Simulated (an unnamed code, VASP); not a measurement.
## TaSe2 (2H TaSe2 monolayer) in two plane-wave programs

One calculation is typed for both programs; each brings its own data sets. How far apart do they land? Of the first pair: The structure shown is the start of the unnamed-code relaxation below; VASP solves that cell, so the two are compared at the walk's first step.

Method: plane waves, with VASP 6.6.1 beside it; PBE, in the unnamed code.

## Step 1: Set-up

The cell holds 3 atoms: 1 Ta and 2 Se. Its edges and angles: a = 3.480 Å, b = 3.480 Å, c = 16.760 Å, α = 90.0°, β = 90.0°, γ = 120.0°. As first built, before any earlier steps moved the atoms or strained the cell (in the runner's words): own sheet built from covalent radii; start for a relaxation. Vacuum lies along c.

## Step 2: unnamed code: relaxation, PBE

The unnamed code runs on its PAW soft_1 files.

The two programs are compared at the cell with which this relaxation starts, whose forces are those of its first step.

input.yaml reads:

```yaml
crystal:
  lattice:
    - [3.4803213969, 0.0, 0.0]
    - [-1.7401606985, 3.0140467431, 0.0]
    - [0.0, 0.0, 16.76]
  atoms:
    - { symbol: Ta, position: [0.0, 0.0, 0.5] }
    - { symbol: Se, position: [0.3333333333, 0.6666666667, 0.5995623543] }
    - { symbol: Se, position: [0.3333333333, 0.6666666667, 0.4004376457] }
kpoints:
  mp_grid: { grid: [8, 8, 1] }
scf:
  occupations: { method: fermi_dirac, width: 0.05 }
  max_iter: 100
  lower_state_search: "off"
hamiltonian:
  xc: pbe
  pseudopotentials: { kind: paw, paw: { folder: soft_1 } }
relax:
  adjacent_minimum: "off"
  f_tol: 0.01
  max_steps: 60
  cell: { fix: [c, alpha, beta] }
```

Run with:

```console
> dft run input.yaml --threads 4 --pin off --max-ram 10240MiB --backend cpu --events-out ev --progress --plain --runs-dir out
```

Numbers of over 12 decimals in the logs are rounded to 6 here.

What it wrote:

```text
Engine: dft, aarch64-unknown-linux-gnu
Pseudopotentials: kind: paw
Pseudopotential: Ta, paw, valence charge 13, recommended cutoff 420 eV (normal), soft_1/Ta.paw
Pseudopotential: Se, paw, valence charge 16, recommended cutoff 420 eV (normal), soft_1/Se.paw
Functional definition: PBE
  parameter kappa = 0.804
  parameter beta = 0.066725
  exchange = pbe_x(kappa = kappa, mu = beta*pi^2/3)
  correlation = pbe_c(beta = beta)
Crystal: 3 atoms, lattice volume = 175.810 Å³
Basis set: ecut = 420 eV, 3435 PW (Γ), exchange–correlation on 48×48×240 points (8 copies of the dense FFT grid, shifted against one another)
Bands: 27, of which v1, the nominal top of the filled ones, is band 23 counted from 1 (22 counted from 0)
Symmetry: 12 space group operations
Space group: P-6m2 (ITA 187), of the structure as read, at distance tolerance 5.6e-5 Å
k-points: 10 of 64 (time reversal used)
Non-local potential: Ta, projectors of the file, l = 0: 3, l = 1: 2, l = 2: 2, l = 3: 1
Non-local potential: Se, projectors of the file, l = 0: 2, l = 1: 2, l = 2: 3, l = 3: 1
PAW form: soft (Blöchl's): semilocal exchange-correlation on the pseudo side does not see the compensation charge
PAW one-centre angular grid: Ta, 590 points (default); XC on 64 Gauss nodes
PAW one-centre angular grid: Se, 590 points (default); XC on 64 Gauss nodes
Initial density: superposition of atomic densities (neutral atoms: chi_scale 0, normalization atom)
Initial wavefunctions: pseudopotential atomic-orbital guess
Functional: x = pbe(κ = 0.804, μ = 0.219515), c = pbe(β = 0.066725)
iter 1 solved again at ethr=2.72e-3 eV; its pass at ethr=3.10e-3 eV (dr2=1.22e0 eV) is discarded
SCF iter   1: F=—  HF=-20874.214448 eV  |F-HF|=—  |Δ(HF+E_count)|=         —  Δρ=2.31e-2  dr2=1.23e0  ethr=2.72e-3  ⟨swp⟩=1.0  Hψ=1572  notcnv=0
preconditioner: auto → LDOS  [insulator: Δε(μ)=0.174 eV  Ē_g=8.552 eV  σ=0.050 eV  W_gap=0.57  n_scr=28 (ndim 8)  ℏωp=11.5 eV  f_vac=0.596  D(μ)=3.28/eV (n_scr^D=8)  ε∞_Penn≈2.8  β→1.0]
SCF iter   2: F=—  HF=-20873.932242 eV  |F-HF|=—  |Δ(HF+E_count)|=   2.82e-1  Δρ=1.14e-2  dr2=5.23e-1  ethr=2.72e-3  ⟨swp⟩=3.1  Hψ=482  notcnv=0
SCF iter   3: F=—  HF=-20873.877650 eV  |F-HF|=—  |Δ(HF+E_count)|=   5.46e-2  Δρ=5.41e-3  dr2=6.17e-2  ethr=1.16e-3  ⟨swp⟩=3.3  Hψ=526  notcnv=0
SCF iter   4: F=—  HF=-20873.868375 eV  |F-HF|=—  |Δ(HF+E_count)|=   9.28e-3  Δρ=1.70e-3  dr2=6.95e-3  ethr=1.37e-4  ⟨swp⟩=2.2  Hψ=451  notcnv=0
SCF iter   5: F=—  HF=-20873.867859 eV  |F-HF|=—  |Δ(HF+E_count)|=   5.16e-4  Δρ=4.19e-4  dr2=5.75e-4  ethr=1.55e-5  ⟨swp⟩=2.6  Hψ=483  notcnv=0
SCF iter   6: F=—  HF=-20873.867743 eV  |F-HF|=—  |Δ(HF+E_count)|=   1.16e-4  Δρ=1.38e-4  dr2=2.38e-5  ethr=1.28e-6  ⟨swp⟩=2.0  Hψ=485  notcnv=0
SCF iter   7: F=—  HF=-20873.867790 eV  |F-HF|=—  |Δ(HF+E_count)|=   4.73e-5  Δρ=5.59e-5  dr2=6.78e-6  ethr=5.28e-8  ⟨swp⟩=3.1  Hψ=561  notcnv=0
SCF iter   8: F=—  HF=-20873.867797 eV  |F-HF|=—  |Δ(HF+E_count)|=   6.84e-6  Δρ=1.63e-5  dr2=3.73e-7  ethr=1.51e-8  ⟨swp⟩=2.0  Hψ=332  notcnv=0
SCF iter   9: F=-20873.867798 eV  HF=-20873.867798 eV  |F-HF|=6.59e-8  |Δ(HF+E_count)|=   1.07e-6  Δρ=3.25e-6  dr2=1.40e-8  ethr=2.22e-10  ⟨swp⟩=5.5  Hψ=1060  notcnv=0
SCF 1 converged in 9 iterations: F = -20873.867798 eV  dr2 = 1.40e-8
  greatest PAW one-centre occupation: 1.000 electrons in one spin orbital (limit 2), on the Se atom at site 2 (counted from 0), in its partial waves of l = 2
relax step   1: F+E_penalty+E_count = -20873.86779797 eV  Δ(F+E_penalty+E_count) = +0.000e0 eV  max|allowed force component| = 7.966e-2 eV/Å  Δτ_max = 0.0000 Å  P = -0.006 GPa  Ω = 175.810 Å³  fix = [c, alpha, beta]  reactions: c +0.242 GPa  (9 SCF iters, dr2 threshold 1.00e-7 eV, accepted)
[...]
relax step   2: F+E_penalty+E_count = -20873.86345040 eV  Δ(F+E_penalty+E_count) = +4.348e-3 eV  max|allowed force component| = 2.413e-1 eV/Å  Δτ_max = 0.0293 Å  P = -0.187 GPa  Ω = 173.303 Å³  energy of the carried Pulay correction = +1.272e-4 eV  fix = [c, alpha, beta]  (5 SCF iters, dr2 threshold 3.00e-7 eV, rejected (line search))
[...]
relax step   3: F+E_penalty+E_count = -20873.86890127 eV  Δ(F+E_penalty+E_count) = -1.103e-3 eV  max|allowed force component| = 5.587e-3 eV/Å  Δτ_max = 0.0085 Å  P = -0.021 GPa  Ω = 174.912 Å³  energy of the carried Pulay correction = +4.536e-5 eV  fix = [c, alpha, beta]  reactions: c -0.017 GPa  (8 SCF iters, accepted)
[...]
relax step   4: F+E_penalty+E_count = -20873.86885012 eV  Δ(F+E_penalty+E_count) = +5.115e-5 eV  max|allowed force component| = 5.547e-3 eV/Å  Δτ_max = 0.0000 Å  P = -0.021 GPa  Ω = 174.912 Å³  fix = [c, alpha, beta]  reactions: c -0.017 GPa  stress off target by 2.29e-2 GPa on what of the cell is left free  SCF on the basis re-selected at this cell (its energy is not comparable with the rows above)  (4 SCF iters)
basis re-selected at this cell: Δ(F+E_penalty+E_count) = +5.115e-5 eV, ΔP = -0.000 GPa vs the last step (what re-selecting the basis moved, of the pressure what is left beyond the Pulay correction that the steps carried, after the strain that the cell walked since its last selection, with what the two solves' SCF thresholds leave and, on support functions, any second-order correction that the steps lacked; it is no m [...]
SCF converged after 4 iterations
Free energy (F): -20873.868850 eV
Harris-Foulkes:  -20873.868850 eV  (|F-HF|=1.46e-11)
Internal energy: -20873.843849 eV  (E = F + TS)
E sigma→0 (E₀):  -20873.856349 eV
Entropy (-TS):   -0.025001 eV (-8.334 meV/atom)
Fermi energy:    0.726339 eV
--- Per-component energies (eV) ---
  E_band       = -1339.581864
  E_kinetic    = 613.127196
  E_local      = -29146.481446  (includes V_loc(G=0)·N_el)
  E_nonlocal   = -719.784076
  E_hartree    = 14403.446378
  E_xc         = -491.214518
  E_vxc        = -414.084583  (∫ρ·V_xc dr)
  E_paw        = -12564.693218  (= ΣΔE_a)
  E_vpaw       = -479.251225  (= ΣTr[D̂ρ^β])
  E_aug_tail   = -0.000655  (compensation charges beyond the density's cutoff)
  E_ewald      = 7031.756491
  E_smearing   = -0.025001  (= −TS)
  E_closure    = 0.000000  (closes the sum)
  Σ components = -20873.868850   (vs F -20873.868850, Δ=0.00e0)
--- Forces (eV/Å), atoms counted from 1 ---
  atom   1  Ta     0.00000000    -0.00000000     0.00000000
  atom   2  Se     0.00000000     0.00000000    -0.00554661
  atom   3  Se     0.00000000     0.00000000     0.00554661
  max |Σ_I F_I| component: 2.54e-17 eV/Å
--- Stress (GPa, compression-positive) ---
       -0.022860       0.000000       0.000000
        0.000000      -0.022860      -0.000000
        0.000000      -0.000000      -0.016946
  P = ⅓ Tr σ = -0.0209 GPa (-0.209 kbar)
--- Relaxed structure (3 steps of the walk, 2 accepted, 1 SCFs on fresh bases) ---
  F+E_penalty+E_count = -20873.86885012 eV   max|allowed force component| = 5.547e-3 eV/Å   (the final SCF, on the basis selected at the relaxed cell)
  cell:  # Å, volume = 174.9116 Å³
    - [3.471418, 2.8793568308300644e-11, 0.0]
    - [-1.735709, 3.006337, 0.0]
    - [0.0, 0.0, 16.76]
  atoms:
    - { symbol: Ta, position: [0.0, -2.8783559898885975e-17, 0.500000] }
    - { symbol: Se, position: [0.333333, 0.666667, 0.600068] }
    - { symbol: Se, position: [0.333333, 0.666667, 0.399932] }
```

It took 3.5 s on 4 threads of Arm Neoverse V2, shared host; peak memory 0.37 GiB.

Reading the cycles: dr2 is the Hartree energy of the density residual (eV), the measure of convergence; HF is the Harris–Foulkes estimate of the energy, which meets the free energy F at convergence.

## Step 3: VASP: single point, PBE, start cell, pair 1

The same cell, functional, mesh and smearing now go to VASP, with its own data sets.

Lines of VASP's logs that name or quote its potential files are left out.

INCAR reads:

```
SYSTEM = TaSe2
PREC = Accurate
ENCUT = 400
EDIFF = 1E-06
NELM = 120
ISMEAR = -1
SIGMA = 0.05
LREAL = .FALSE.
ALGO = Normal
GGA = PE
NBANDS = 17
LASPH = .TRUE.
LORBIT = 11
LWAVE = .FALSE.
LCHARG = .FALSE.
ISIF = 2
GGA_COMPAT = .FALSE.
```

POSCAR reads:

```
TaSe2
1.0
    3.4803210000      0.0000000000      0.0000000000
   -1.7401610000      3.0140470000      0.0000000000
    0.0000000000      0.0000000000     16.7600000000
Ta Se
1 2
Direct
    0.0000000000      0.0000000000      0.5000000000
    0.3333333185      0.6666664455      0.5995623508
    0.3333333185      0.6666664455      0.4004376492
```

KPOINTS reads:

```
Automatic mesh
0
Gamma
8 8 1
0 0 0
```

The projector-augmented-wave data sets are Ta_pv and Se (PBE family, release 64).

Run with:

```console
> mpirun -np 1 vasp_std
```

What it wrote:

```text
[banner, memory and clock lines left out]
running    1 mpi-ranks, on    1 nodes
 distrk:  each k-point on    1 cores,    1 groups
 distr:  one band on    1 cores,    1 groups

 POSCAR found type information on POSCAR TaSe
 POSCAR found :  2 types and       3 ions
 LDA part: xc-table for (Slater+PW92), standard interpolation
 POSCAR, INCAR and KPOINTS ok, starting setup
 FFT: planning ... GRIDC
 FFT: planning ... GRID_SOFT
 FFT: planning ... GRID
 WAVECAR not read
 entering main loop
       N       E                     dE             d eps       ncg     rms          rms(c)
DAV:   1     0.107147885675E+03    0.10715E+03   -0.95004E+03   420   0.847E+02
DAV:   2    -0.131395739245E+02   -0.12029E+03   -0.11805E+03   438   0.190E+02
DAV:   3    -0.223509207300E+02   -0.92113E+01   -0.91705E+01   493   0.523E+01
DAV:   4    -0.224836676457E+02   -0.13275E+00   -0.13249E+00   463   0.693E+00
DAV:   5    -0.224862540465E+02   -0.25864E-02   -0.25853E-02   470   0.906E-01    0.146E+01
DAV:   6    -0.214097515303E+02    0.10765E+01   -0.60063E+00   389   0.137E+01    0.656E+00
DAV:   7    -0.212946523359E+02    0.11510E+00   -0.11516E+00   398   0.528E+00    0.275E+00
DAV:   8    -0.212610755073E+02    0.33577E-01   -0.19690E-01   430   0.269E+00    0.422E-01
DAV:   9    -0.212589856078E+02    0.20899E-02   -0.85607E-03   463   0.618E-01    0.169E-01
DAV:  10    -0.212582347882E+02    0.75082E-03   -0.24116E-03   468   0.300E-01    0.651E-02
DAV:  11    -0.212580343658E+02    0.20042E-03   -0.28066E-04   462   0.101E-01    0.511E-02
DAV:  12    -0.212578428777E+02    0.19149E-03   -0.32069E-04   436   0.776E-02    0.374E-02
DAV:  13    -0.212578723437E+02   -0.29466E-04   -0.47703E-05   426   0.429E-02    0.120E-02
DAV:  14    -0.212579257516E+02   -0.53408E-04   -0.86550E-05   357   0.353E-02    0.685E-03
DAV:  15    -0.212579489899E+02   -0.23238E-04   -0.45453E-06   434   0.955E-03    0.346E-03
DAV:  16    -0.212580282410E+02   -0.79251E-04   -0.94122E-06   432   0.109E-02    0.366E-03
DAV:  17    -0.212580709079E+02   -0.42667E-04   -0.23394E-06   334   0.477E-03    0.196E-03
DAV:  18    -0.212580993515E+02   -0.28444E-04   -0.29615E-06   352   0.566E-03    0.145E-03
DAV:  19    -0.212581016977E+02   -0.23463E-05   -0.14361E-07   372   0.123E-03    0.451E-04
DAV:  20    -0.212581031211E+02   -0.14234E-05   -0.83909E-08   296   0.911E-04    0.122E-04
DAV:  21    -0.212581033270E+02   -0.20594E-06   -0.10451E-08   213   0.313E-04
   1 F= -.21258103E+02 E0= -.21245426E+02  d E =-.253549E-01
```

(Continued in part 2 of 2.)

[Lines on the potential files, build, host, timing and source positions are cut from VASP's logs without a mark.]

[Logs are printed without paths, hosts, clocks, repeated set-up lines and the standing remarks that a program may print on its own settings, such as how far it seeks lower states.]

[Hosts, paths, dates, database ids (printed as entryN), source tags and the programs' standing remarks are cut or masked in the printed files.]

[VASP runs that did not converge can be left out without a line of their own.]
